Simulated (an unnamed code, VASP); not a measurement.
## AlP in two plane-wave programs

Aim: how closely do two programs agree when they are given the same cell, functional and k mesh? The cell is taken from a series of runs on this material, whose earlier steps may have relaxed, scaled, displaced or heated it; both programs get it as it stands.

Method: plane waves, with VASP 6.6.1 beside it; HSE06, in the unnamed code.

## (1) Starting point

The structure is cubic, space group F-43m (No. 216). Conventional cell: a = 5.470 Å, b = 5.470 Å, c = 5.470 Å, α = 90.00°, β = 90.00°, γ = 90.00°. P has 4 Al at 2.37 Å nearest. Al has 4 P at 2.37 Å nearest. Farther neighbours are not listed.

Structure file:

```cif
data_structure
_symmetry_space_group_name_H-M 'F-43m'
_symmetry_Int_Tables_number 216
_cell_length_a 5.4702
_cell_length_b 5.4702
_cell_length_c 5.4702
_cell_angle_alpha 90.000
_cell_angle_beta 90.000
_cell_angle_gamma 90.000
_cell_volume 163.69
loop_
_atom_site_label
_atom_site_type_symbol
_atom_site_symmetry_multiplicity
_atom_site_Wyckoff_symbol
_atom_site_fract_x
_atom_site_fract_y
_atom_site_fract_z
_atom_site_occupancy
P1 P 4 c 0.25000 0.25000 0.25000 1
Al1 Al 4 a 0.00000 0.00000 0.00000 1
```

## (2) the unnamed code: single point, HSE06

The unnamed code runs on its PAW soft_1 files.

A single point takes one fixed geometry, so differences don't come from the geometry; what else differs is listed under the comparison.

The input, input.yaml:

```yaml
crystal:
  lattice:
    - [0.0, 2.7350997472, 2.7350997472]
    - [2.7350997472, 0.0, 2.7350997472]
    - [2.7350997472, 2.7350997472, 0.0]
  atoms:
    - { symbol: P, position: [0.75, 0.75, 0.75] }
    - { symbol: Al, position: [0.0, 0.0, 0.0] }
kpoints:
  mp_grid: { grid: [6, 6, 6] }
scf:
  occupations: { method: fermi_dirac, width: 0.02 }
hamiltonian:
  xc: hse06
  pseudopotentials: { kind: paw, paw: { folder: soft_1 } }
basis:
  ecutwfc: 600
output:
  forces: true
  stress: true
```

Launch:

```console
$ dft run input.yaml --threads 8 --pin off --max-ram 18432MiB --backend cpu --events-out ev --progress --plain --runs-dir out
```

Numbers of over 12 decimals in the logs are rounded to 6 here.

What it wrote:

```text
Warning: output.stress: scf.convergence.dr2_threshold = 1e-7 eV (the SCF's general default) is looser than the 2e-10 eV advised for a printed stress (1e-10 eV for each atom of the cell: 2). What an SCF threshold leaves in a stress goes as its square root, and in the free energy as the threshold itself, and one threshold admits the most on a small cell: [figures from the program's tests cut] Set scf.convergence.dr2_threshold to 2e-10 eV or tighter. The threshold is an SCF's pass mark: one that does not reach it within its budget of iterations ends unconverged, or closes short of it on a stop that the run arms, and scf.convergence.dr2_threshold's page says what that costs each kind of run
Warning: output.stress: scf.exx.energy_threshold = 1e-6 eV is looser than the 2e-8 eV advised for a stress under a hybrid functional (1e-8 eV for each atom of the cell: 2). Every SCF of the exchange loop can meet its threshold on dr2 while the loop round them stops early: no threshold on dr2 bounds what that leaves in the stress. Set scf.exx.energy_threshold to 2e-8 eV or tighter. The threshold is the loop's pass mark: a loop that does not reach it within its budget of cycles ends unconverged, and scf.exx.energy_threshold's page has the law
Engine: dft, aarch64-unknown-linux-gnu
Pseudopotentials: kind: paw
Pseudopotential: P, paw, valence charge 5, recommended cutoff 420 eV (normal), soft_1/P.paw
Pseudopotential: Al, paw, valence charge 3, recommended cutoff 420 eV (normal), soft_1/Al.paw
Functional definition: HSE06
  parameter a = 0.25
  parameter omega = 0.11/bohr
  exchange = pbe_x - a*pbe_x_sr(omega) + a*exact_x_sr(omega)
  correlation = pbe_c
Crystal: 2 atoms, lattice volume = 40.921 Å³
Basis set: ecut = 600 eV, 1363 PW (Γ), exchange–correlation on 64×64×64 points (8 copies of the dense FFT grid, shifted against one another)
Bands: 8, of which v1, the nominal top of the filled ones, is band 4 counted from 1 (3 counted from 0)
Symmetry: 24 space group operations
Space group: F-43m (ITA 216), of the structure as read, at distance tolerance 3.4e-5 Å
k-points: 16 of 216 (time reversal used)
Non-local potential: P, projectors of the file, l = 0: 2, l = 1: 2, l = 2: 1
Non-local potential: Al, projectors of the file, l = 0: 2, l = 1: 2, l = 2: 1
PAW form: soft (Blöchl's): semilocal exchange-correlation on the pseudo side does not see the compensation charge
PAW frozen core: P, regenerated for the run's functional, and the local potential with it (the file was generated under x = pbe(κ = 0.804, μ = 0.219515), c = pbe(β = 0.066725))
PAW frozen core: Al, regenerated for the run's functional, and the local potential with it (the file was generated under x = pbe(κ = 0.804, μ = 0.219515), c = pbe(β = 0.066725))
PAW one-centre angular grid: P, 110 points (default); XC on 64 Gauss nodes
PAW one-centre angular grid: Al, 110 points (default); XC on 64 Gauss nodes
Initial density: superposition of atomic densities (chi_scale 0.1, normalization cell, long waves kept (reshape's long-wave potential 0.00 eV rms))
Initial wavefunctions: pseudopotential atomic-orbital guess
Functional: x = pbe(κ = 0.804, μ = 0.219515), c = pbe(β = 0.066725), warm-up for x = pbe(κ = 0.804, μ = 0.219515) + 0.25 (exact − pbe) at short range (hse, ω = 0.207870 Å⁻¹), c = pbe(β = 0.066725); HSE06 as pw.x's `hse` composes it (authors' and Libxc's form: `xc: wpbeh`)
SCF iter   1: F=—  HF=-1294.694234 eV  |F-HF|=—  |Δ(HF+E_count)|=         —  Δρ=4.46e-2  dr2=1.06e0  ethr=1.00e-1  ⟨swp⟩=5.0  Hψ=482  notcnv=0
preconditioner: auto → none  [insulator: Δε(μ)=2.151 eV  Ē_g=10.200 eV  σ=0.020 eV  W_gap=1.00  n_scr=8 (ndim 8)  ℏωp=16.4 eV  f_vac=0.000  D(μ)=0.00/eV (n_scr^D=0)]
iter 2 solved again at ethr=1.26e-3 eV; its pass at ethr=1.32e-2 eV (dr2=1.00e-1 eV) is discarded
SCF iter   2: F=—  HF=-1294.440685 eV  |F-HF|=—  |Δ(HF+E_count)|=   2.54e-1  Δρ=1.87e-2  dr2=1.01e-1  ethr=1.26e-3  ⟨swp⟩=3.3  Hψ=573  notcnv=0  defer=4
SCF iter   3: F=—  HF=-1294.427198 eV  |F-HF|=—  |Δ(HF+E_count)|=   1.35e-2  Δρ=6.03e-3  dr2=1.09e-2  ethr=1.26e-3  ⟨swp⟩=2.0  Hψ=256  notcnv=0
SCF iter   4: F=-1294.426660 eV  HF=-1294.426651 eV  |F-HF|=9.02e-6  |Δ(HF+E_count)|=   5.47e-4  Δρ=4.31e-4  dr2=7.76e-5  ethr=1.36e-4  ⟨swp⟩=3.2  Hψ=286  notcnv=0  defer=11
SCF 1 stopped early in 4 iterations: F = -1294.426660 eV  dr2 = 7.76e-5
  greatest PAW one-centre occupation: 0.773 electrons in one spin orbital (limit 2), on the P atom at site 0 (counted from 0), in its partial waves of l = 0
Initial density: handed on by an earlier stage of this run
Initial wavefunctions: those handed on with the density
Functional: x = pbe(κ = 0.804, μ = 0.219515) + 0.25 (exact − pbe) at short range (hse, ω = 0.207870 Å⁻¹), c = pbe(β = 0.066725); HSE06 as pw.x's `hse` composes it (authors' and Libxc's form: `xc: wpbeh`)
Exchange kernel: α = 0.2500, screened, ω = 0.2079 Å⁻¹, Wigner–Seitz truncation, v(0) = 1046.4520 eV·Å³, q-mesh 6×6×6, nearest image of the exchange supercell L = 23.21 Å, pair-density grid 18×18×18, without the augmentation charges, whose exchange is taken in its separable form by FFT convolution over the k-point mesh (sized by the pseudopotential files, 27×27×27 at the most), smooth part of the exact exchange by density-matrix convolution
Frozen-core exchange: fock
SCF iter   1: F=—  HF=-1295.445611 eV  |F-HF|=—  |Δ(HF+E_count)|=         —  Δρ=2.80e-3  dr2=3.11e-3  ethr=9.70e-6  ⟨swp⟩=6.4  Hψ=635  notcnv=0
preconditioner: auto → none  [insulator: Δε(μ)=2.245 eV  Ē_g=11.379 eV  σ=0.020 eV  W_gap=1.00  n_scr=8 (ndim 8)  ℏωp=16.4 eV  f_vac=0.000  D(μ)=0.00/eV (n_scr^D=0)]
SCF iter   2: F=—  HF=-1295.444364 eV  |F-HF|=—  |Δ(HF+E_count)|=   1.25e-3  Δρ=7.92e-4  dr2=4.75e-4  ethr=9.70e-6  ⟨swp⟩=2.6  Hψ=270  notcnv=0
SCF iter   3: F=—  HF=-1295.446196 eV  |F-HF|=—  |Δ(HF+E_count)|=   1.83e-3  Δρ=3.41e-4  dr2=3.78e-5  ethr=3.31e-6  ⟨swp⟩=3.6  Hψ=309  notcnv=0
SCF iter   4: F=—  HF=-1295.446186 eV  |F-HF|=—  |Δ(HF+E_count)|=   1.00e-5  Δρ=2.52e-5  dr2=4.91e-6  ethr=3.82e-7  ⟨swp⟩=2.1  Hψ=195  notcnv=0
SCF iter   5: F=-1295.446221 eV  HF=-1295.446222 eV  |F-HF|=8.94e-7  |Δ(HF+E_count)|=   3.59e-5  Δρ=6.91e-5  dr2=1.85e-6  ethr=2.10e-9  ⟨swp⟩=4.9  Hψ=491  notcnv=0
SCF 2 stopped early in 5 iterations: F = -1295.446221 eV  dr2 = 1.85e-6
  greatest PAW one-centre occupation: 0.766 electrons in one spin orbital (limit 2), on the P atom at site 0 (counted from 0), in its partial waves of l = 0
hybrid outer 1: dexx = +2.347e-3 eV, tail = 4.43e-6 eV
Exchange kernel: α = 0.2500, screened, ω = 0.2079 Å⁻¹, Wigner–Seitz truncation, v(0) = 1046.4520 eV·Å³, q-mesh 6×6×6, nearest image of the exchange supercell L = 23.21 Å, pair-density grid 18×18×18, without the augmentation charges, whose exchange is taken in its separable form by FFT convolution over the k-point mesh (sized by the pseudopotential files, 27×27×27 at the most), smooth part of the exact exchange by density-matrix convolution
Frozen-core exchange: fock
SCF iter   1: F=—  HF=-1295.446208 eV  |F-HF|=—  |Δ(HF+E_count)|=         —  Δρ=1.12e-5  dr2=4.72e-8  ethr=2.77e-7  ⟨swp⟩=3.0  Hψ=279  notcnv=0
preconditioner: auto → none  [insulator: Δε(μ)=2.277 eV  Ē_g=11.386 eV  σ=0.020 eV  W_gap=1.00  n_scr=8 (ndim 8)  ℏωp=16.4 eV  f_vac=0.000  D(μ)=0.00/eV (n_scr^D=0)]
SCF iter   2: F=-1295.446208 eV  HF=-1295.446208 eV  |F-HF|=7.75e-10  |Δ(HF+E_count)|=   4.06e-9  Δρ=3.69e-6  dr2=3.07e-9  ethr=5.74e-10  ⟨swp⟩=3.8  Hψ=273  notcnv=0
SCF 3 converged in 2 iterations: F = -1295.446208 eV  dr2 = 3.07e-9
  Residual-converged pass: ⟨swp⟩=3.6  Hψ=261  notcnv=0  max |occ|·‖R‖ = 2.3e-6 eV (tolerance 2.4e-6 eV)  dr2=3.08e-9  dr2_onsite=1.07e-10  max |Δocc| = 0.0e0
  greatest PAW one-centre occupation: 0.767 electrons in one spin orbital (limit 2), on the P atom at site 0 (counted from 0), in its partial waves of l = 0
hybrid outer 2: dexx = +9.631e-9 eV, tail = 6.39e-9 eV, Δε = 6.46e-4 eV (about 6.85e-5 eV left of the loop's levels)
hybrid SCF converged: 2 outer / 7 inner (+4 warm-up), last move |dexx| = 9.63e-9 eV, tail = 6.39e-9 eV
Stability not checked: this state was not tested for a lower state beside it, because the functional holds exact exchange (a hybrid, or Hartree-Fock), whose exchange loop this test does not read (fock_operator; see scf.lower_state_search)
Free energy (F): -1295.446208 eV
Frozen-core exchange: fock
Harris-Foulkes:  -1295.446208 eV  (|F-HF|=7.75e-10)
Internal energy: -1295.446208 eV  (E = F + TS)
E sigma→0 (E₀):  -1295.446208 eV
Fermi energy:    5.645561 eV
--- Per-component energies (eV) ---
  E_band       = -2.939157
  E_kinetic    = 92.396199
  E_local      = -78.353711  (includes V_loc(G=0)·N_el)
  E_nonlocal   = 41.623535
  E_hartree    = 25.286485
  E_xc         = -90.335937
  E_vxc        = -74.040802  (∫ρ·V_xc dr)
  E_exx        = -11.861347  (= α·E_x^exact, valence–valence)
  E_paw        = -1037.241215  (= ΣΔE_a)
  E_vpaw       = -11.414642  (= ΣTr[D̂ρ^β])
  E_aug_tail   = 0.000001  (compensation charges beyond the density's cutoff)
  E_ewald      = -236.839718
  E_core_change = -0.120500  (= ΣΔE_core)
  E_smearing   = -0.000000  (= −TS)
  E_closure    = 0.000000  (closes the sum)
  Σ components = -1295.446208   (vs F -1295.446208, Δ=0.00e0)
--- Forces (eV/Å), atoms counted from 1 ---
  atom   1  P      0.00000000    -0.00000000     0.00000000
  atom   2  Al    -0.00000000     0.00000000     0.00000000
  max |Σ_I F_I| component: 2.78e-17 eV/Å
--- Stress (GPa, compression-positive) ---
        0.267940      -0.000000      -0.000000
        0.000000       0.267940       0.000000
       -0.000000       0.000000       0.267940
  P = ⅓ Tr σ = 0.2679 GPa (2.679 kbar)
--- Band table (eV; the first three rows and the last of 16) ---
  k-point 0: bands = ["-8.2062", "4.5069", "4.5069", "4.5069", "8.7048"]
  k-point 1: bands = ["-7.8735", "2.5110", "4.2481", "4.2481", "9.0271"]
  k-point 2: bands = ["-7.0067", "-0.2229", "3.8411", "3.8411", "8.4106"]
  k-point 15: bands = ["-5.5936", "-1.0107", "1.3551", "1.6417", "8.6016"]
  guard bands above this table: 3 of the run's 8 bands. The solve was not asked for them (output.publish_guard_bands: true or output.eigenvalues: true publishes all)
```

Together with a second run for the bands (not shown), it took 1.9 min on 8 threads of Arm Neoverse V1, shared host.

The run ends at a pressure of 0.27 GPa.

## (3) VASP: single point, HSE06

The same cell, functional, mesh and smearing now go to VASP, with its own data sets.

Lines of VASP's logs that name or quote its potential files are left out.

The run reads the wave functions of an earlier VASP run, which isn't shown here.

The input, INCAR:

```
SYSTEM = AlP
PREC = Accurate
ENCUT = 400
EDIFF = 1E-06
NELM = 100
ISMEAR = -1
SIGMA = 0.02
LREAL = .FALSE.
ALGO = Normal
LHFCALC = .TRUE.
AEXX = 0.25
GGA = PE
HFSCREEN = 0.208
LASPH = .TRUE.
NBANDS = 10
PRECFOCK = Fast
LORBIT = 11
LWAVE = .FALSE.
LCHARG = .FALSE.
KPAR = 4
ISIF = 2
```

The input, POSCAR:

```
AlP
1.0
    0.0000000000      2.7350997472      2.7350997472
    2.7350997472      0.0000000000      2.7350997472
    2.7350997472      2.7350997472      0.0000000000
P Al
1 1
Direct
    0.7500000000      0.7500000000      0.7500000000
    0.0000000000      0.0000000000      0.0000000000
```

The input, KPOINTS:

```
Automatic mesh
0
Gamma
6 6 6
0 0 0
```

Potentials, in the order of the species: P and Al (PBE family, release 64).

Launch:

```console
$ mpirun -np 4 vasp_std
```

What it wrote:

```text
[banner, memory and clock lines left out]
running    4 mpi-ranks, on    1 nodes
 distrk:  each k-point on    1 cores,    4 groups
 distr:  one band on    1 cores,    1 groups

 POSCAR found type information on POSCAR P Al
 POSCAR found :  2 types and       2 ions
 LDA part: xc-table for (Slater+PW92), standard interpolation
 found WAVECAR, reading the header
 POSCAR, INCAR and KPOINTS ok, starting setup
 FFT: planning ... GRIDC
 FFT: planning ... GRID_SOFT
 FFT: planning ... GRID
 reading WAVECAR
 the WAVECAR file was read successfully
 initial charge from wavefunction
 entering main loop
       N       E                     dE             d eps       ncg     rms          rms(c)
DAV:   1    -0.119963058048E+02   -0.11996E+02   -0.52282E-01   404   0.373E+00    0.879E+00
DAV:   2    -0.119989636580E+02   -0.26579E-02   -0.71406E-03   380   0.584E-01    0.570E+00
DAV:   3    -0.119984160838E+02    0.54757E-03   -0.24974E-04   390   0.106E-01    0.346E+00
DAV:   4    -0.119982068847E+02    0.20920E-03   -0.47792E-05   366   0.407E-02    0.202E+00
DAV:   5    -0.119981327428E+02    0.74142E-04   -0.18487E-05   368   0.244E-02    0.116E+00
DAV:   6    -0.119981074029E+02    0.25340E-04   -0.61818E-06   388   0.148E-02    0.661E-01
DAV:   7    -0.119980991635E+02    0.82395E-05   -0.19411E-06   336   0.864E-03    0.380E-01
DAV:   8    -0.119980962136E+02    0.29499E-05   -0.63216E-07   186   0.526E-03    0.222E-01
DAV:   9    -0.119980954284E+02    0.78516E-06   -0.37343E-07   180   0.421E-03
   1 F= -.11998095E+02 E0= -.11998095E+02  d E =-.126815E-11
```

OUTCAR, selected parts (step 3):

```text
ion  position               nearest neighbor table
   1  0.750  0.750  0.750-   2 2.37   2 2.37   2 2.37   2 2.37
   2  0.000  0.000  0.000-   1 2.37   1 2.37   1 2.37   1 2.37

  LATTYP: Found a face centered cubic cell.
 ALAT       =     5.4701994944

 Subroutine GETGRP returns: Found 24 space group operations
 (whereof 24 operations were pure point group operations)

The static configuration has the point symmetry T_d .

 Found     16 irreducible k-points:

   k-points           NKPTS =     16   k-points in BZ     NKDIM =    216   number of bands    NBANDS=     10

   dimension x,y,z NGX =    28 NGY =   28 NGZ =   28
   dimension x,y,z NGXF=    56 NGYF=   56 NGZF=   56

   ENCUT  =  400.0 eV  29.40 Ry    5.42 a.u.   6.31  6.31  6.31*2*pi/ulx,y,z

   NELECT =       8.0000    total number of electrons

 k-points in reciprocal lattice and weights: Automatic mesh
   0.00000000  0.00000000  0.00000000       0.005
   0.16666667  0.00000000  0.00000000       0.037
   0.33333333  0.00000000  0.00000000       0.037
   0.50000000  0.00000000  0.00000000       0.019
   0.16666667  0.16666667  0.00000000       0.028
   0.33333333  0.16666667  0.00000000       0.111
   0.50000000  0.16666667  0.00000000       0.111
  -0.33333333  0.16666667  0.00000000       0.111
  -0.16666667  0.16666667  0.00000000       0.056
[...]
-0.33333333  0.33333333  0.16666667       0.111
  -0.33333333  0.50000000  0.16666667       0.056

  exchange ACFDT corr.  =         0.00000000  see jH, gK, PRB 81, 115126

 average (electrostatic) potential at core
       1 -79.1035       2 -71.1878

 E-fermi :   4.5158

 k-point     1 :       0.0000    0.0000    0.0000
  band No.  band energies     occupation
      1      -8.6846      2.00000
      2       4.0542      2.00000
      3       4.0542      2.00000
      4       4.0542      2.00000
      5       8.2287      0.00000
      6       9.5362      0.00000
      7       9.5362      0.00000
      8       9.5362      0.00000
      9      14.0648      0.00000
    ...

 k-point     2 :       0.1667    0.0000    0.0000
  band No.  band energies     occupation
      1      -8.3510      2.00000
      2       2.0487      2.00000
      3       3.7927      2.00000
      4       3.7927      2.00000
      5       8.5526      0.00000
      6      10.0031      0.00000
      7      10.0031      0.00000
      8      10.6838      0.00000
      9      13.3580      0.00000
    ...

 k-point     3 :       0.3333    0.0000    0.0000
  band No.  band energies     occupation
      1      -7.4817      2.00000
      2      -0.6926      2.00000
      3       3.3824      2.00000
      4       3.3824      2.00000
      5       7.9369      0.00000
      6      10.0513      0.00000
      7      10.0513      0.00000
      8      13.0560      0.00000
      9      14.3592      0.00000
    ...

  Total        0.0145035      0.0145035      0.0145035      0.0000000      0.0000000     -0.0000000
  in kB        0.5678513      0.5678513      0.5678513      0.0000000      0.0000000     -0.0000000
  external PRESSURE =       0.5678513 kB  Pullay stress =       0.0000000 kB

  energy-cutoff  :      400.00
  volume of cell :       40.92
      direct lattice vectors                 reciprocal lattice vectors
     0.000000000  2.735099747  2.735099747    -0.182808689  0.182808689  0.182808689
     2.735099747  0.000000000  2.735099747     0.182808689 -0.182808689  0.182808689
     2.735099747  2.735099747  0.000000000     0.182808689  0.182808689 -0.182808689

 POSITION                                       TOTAL-FORCE (eV/Angst)
 -----------------------------------------------------------------------------------
      4.10265      4.10265      4.10265        -0.000000     -0.000000     -0.000000
      0.00000      0.00000      0.00000         0.000000      0.000000      0.000000
 -----------------------------------------------------------------------------------
    total drift:                                0.000000      0.000001      0.000000

  FREE ENERGIE OF THE ION-ELECTRON SYSTEM (eV)
  ---------------------------------------------------
  free  energy   TOTEN  =       -11.9980954284 eV

  energy  without entropy=      -11.9980954284  energy(sigma->0) =      -11.99809543

 total charge
# of ion       s       p       d       tot
------------------------------------------
    1        1.005   1.611   0.000   2.616
    2        0.449   0.399   0.000   0.848
--------------------------------------------------
tot          1.455   2.010   0.000   3.465

[... 3 further parts left out ...]
```

The run ends at a pressure of 0.06 GPa.

## (4) Comparison

Known differences besides the potentials themselves: exact exchange at q = 0 is treated differently, which shows on coarse meshes; VASP keeps PBE cores, the unnamed code makes them for the functional; the cutoff is 600 eV in the unnamed code and 400 eV in VASP; VASP takes a coarser grid for exact exchange (PRECFOCK = Fast). Total energies have different zeros and are not compared.

The two programs side by side:

```tsv
quantity	unnamed code	VASP	difference
pressure (GPa)	0.27	0.06	+0.21
gap on the k mesh (eV)	2.277	2.278	-0.001
```

A gap on the mesh is an upper bound, since the band edges may lie between its points.

## (5) Outcome

```yaml
difference_in_gap_on_the_k_mesh_single_point_hse06: -0.0011 eV
```

**Reading.** The difference in gap on the k mesh is -0.0011 eV (single point, HSE06), within the 0.08 eV picked in this series as the mark of a large difference. How closely two codes agree says nothing of how well the functional describes the real material.

[Lines on the potential files, build, host, timing and source positions are cut from VASP's logs without a mark.]

[Logs are printed without paths, hosts, clocks, repeated set-up lines and the standing remarks that a program may print on its own settings, such as how far it seeks lower states.]

[Hosts, paths, dates, database ids (printed as entryN), source tags and the programs' standing remarks are cut or masked in the printed files.]

[VASP runs that did not converge can be left out without a line of their own.]
